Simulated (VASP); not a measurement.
Here is the system:

```
MnAs
1.0
    0.00000     2.97913     2.97913
    2.97913     0.00000     2.97913
    2.97913     2.97913     0.00000
Mn As
1 1
Direct
  0.00000   0.00000   0.00000
  0.25000   0.25000   0.25000
```
Starting moments (μB, in the order of the record's atoms Mn As): 4.0 0.0.

Level of theory: PBEsol GGA, VASP's PBE PAW potentials (set 64) (plane waves; VASP). Run with 400 eV cut-off, 10×10×10 Γ-centred mesh, first-order Methfessel-Paxton smearing of 0.10 eV, potentials Mn_pv As.

Energy and stress use the plane-wave basis of the starting cell. The moments were started parallel, and other spin orders were not tried in this run.

Question: The ions, cell shape and volume are relaxed. Give the cell that the relaxation ends in.

Answer: 
```
MnAs
1.0
    0.00000     2.74835     2.74835
    2.74835     0.00000     2.74835
    2.74835     2.74835     0.00000
Mn As
1 1
Cartesian
  0.00000   0.00000   0.00000
  1.37417   1.37417   1.37417
```
Space group F-43m (216), at a tolerance of 0.03 Å. The cell ends with 3.28 μB, on the sites 3.27 -0.15 μB.

Question: How do energy and volume change from the first to the last step?

Answer: The energy (σ→0) changes by -155.0 meV/atom and the volume by -21.5 %, in 4 ionic steps.

The structure was generated: MnAs was put into the zinc blende type (F-43m), which need not be its known phase. This run relaxes it. Symmetry was kept, so distortions that lower it aren't found.
